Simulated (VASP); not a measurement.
An input for the unnamed code (written as the equivalent of a VASP run, and not itself run):

Unnamed-code input:
```yaml
crystal:
  lattice:
    - [0.0000000, 2.7518330, 2.7931105]
    - [2.7931105, 0.0000000, 2.7931105]
    - [2.7931105, 2.7518330, 0.0000000]
  atoms:
    - { symbol: Mg, position: [0.0000000, 0.0000000, 0.0000000] }
    - { symbol: Se, position: [0.5000000, 0.5000000, 0.5000000] }
kpoints:
  mp_grid: { grid: [8, 8, 8] }
hamiltonian:
  xc: pbe
  pseudopotentials: { kind: paw }
scf:
  occupations: { method: gaussian, width: 0.05 }
  max_iter: 100
relax:
  max_steps: 30
  f_tol: 0.01
output: { forces: true, stress: true, eigenvalues: true }
```

Task: Translate this input to VASP (INCAR, KPOINTS, POSCAR, choice of POTCAR).

Result: This is not unique; one that fits is 
KPOINTS:
```
Automatic mesh
0
Gamma
8 8 8
0 0 0
```

**POSCAR**
```
MgSe
1.0
  0.0000000000   2.7518329873   2.7931104821
  2.7931104821   0.0000000000   2.7931104821
  2.7931104821   2.7518329873   0.0000000000
Mg Se
1 1
Direct
  0.0000000000   0.0000000000   0.0000000000
  0.5000000000   0.5000000000   0.5000000000
```

### INCAR
```
SYSTEM  =  MgSe
PREC  =  Accurate; ENCUT  =  480; LREAL  =  .False.
LASPH  =  .True.
EDIFF  =  1E-7; NELM  =  100; ALGO  =  Normal
LMAXMIX  =  4
ISMEAR  =  0; SIGMA  =  0.05
GGA  =  PE
IBRION  =  2; NSW  =  30; ISIF  =  2
EDIFFG  =  -0.01
LWAVE  =  .False.; LCHARG  =  .False.
```

POTCAR, in this order: Mg Se (PBE.64 set). Program: vasp_std.

The two are equivalent in intent, not identical: each code has its own PAW files, so the cut-off isn't converted (ENCUT is set for VASP's; basis.ecutwfc is left out, and the unnamed code then takes the one that its files recommend); the unnamed code stops its SCF on the density residual and VASP on the energy change (EDIFF).

The compound is MgSe in the rock salt structure. This cell was strained or had an atom moved on purpose.
